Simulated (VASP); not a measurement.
Input of a VASP 6.6.1 run:

File run.py:

```python
from ase import Atoms
from ase.calculators.vasp import Vasp
from ase.dft.dos import DOS

atoms = Atoms(
    ['Hf', 'Hf', 'Sb'],
    cell=[[4.656455, -0.046107, -0.010943], [-0.046107, 4.667347, -0.007231], [-0.007216, -0.004768, 3.040506]],
    scaled_positions=[[0.5, 0.0, 0.5], [0.0, 0.5, 0.5], [0.0, 0.0, 0.0]],
    pbc=True,
)
calc = Vasp(
    directory='calc',
    xc='rev-vdw-df2',
    pp='PBE',
    setups='minimal',
    prec='Accurate',
    encut=500,
    ediff=1e-07,
    ismear=1,
    sigma=0.1,
    lreal=False,
    lasph=True,
    nelm=100,
    algo='Normal',
    isif=2,
    lwave=False,
    lcharg=False,
    lmaxmix=4,
    lorbit=11,
    kpts=[6, 6, 9],
    gamma=True,
    nbands=14,
)
atoms.calc = calc

print('energy (eV):', atoms.get_potential_energy())
print('free energy (eV):', atoms.get_potential_energy(force_consistent=True))
print('forces (eV/A):')
print(atoms.get_forces())
print('stress (eV/A^3, Voigt):', atoms.get_stress())
print('Fermi level (eV):', calc.get_fermi_level())
dos = DOS(calc, width=0.2, window=(-10, 10), npts=301)
print('E - E_F (eV), DOS (1/eV)')
for e, g in zip(dos.get_energies(), dos.get_dos()):
    print(f'{e:8.3f} {g:10.4f}')
```

Potentials or basis: VASP PAW PBE potentials, release 64 (Hf, Sb).

Command:

```bash
$ python run.py
```

(1) Predict the band gap on the k mesh.

(2) What does it give for the pressure?

Results:

(1) none (metal or under the smearing width).

(2) 17.5 GPa.

Caveat: the PAW data sets were made with another functional, which shifts forces and pressure a little.

Run time: the VASP run behind this (3 atoms in its input) took 1.7 min of wall time on one MPI rank of Intel Xeon 6975P-C (Granite Rapids). The host was shared with other jobs.
